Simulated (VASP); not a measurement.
A 63-atom supercell of GaAs (zinc blende) holds As vacancy in charge state +1. It is relaxed twice, with the total moment held at 0 and at 2 μB. Computed with PBE GGA, VASP's PBE PAW potentials (set 64) (plane waves; VASP). Numerical set-up: PREC = Normal, LREAL = Auto, ISYM = 0, NELECT = 250.0, EDIFF = 1E-5, 400 eV cut-off, 1×1×1 Γ-centred mesh, Gaussian smearing of 0.050 eV, potentials Ga As.

The cell is charged, with a uniform compensating background. The supercell is sampled at Γ alone, which is coarse: total energies, pressure and levels can be off, energies of defects by several tenths of an eV.

Task: Which spin state lies lower, and by how much?

Result: The state with 0 μB (run without spin polarisation) lies lower, by 0.51 eV. In the 2 μB state, the smearing leaves close-lying levels partly filled and the vacancy's neighbours stay nearly symmetric. A Jahn–Teller distortion with whole occupations could lower that state and narrow the difference.

The cell is a supercell with a defect, built from GaAs (zinc blende).
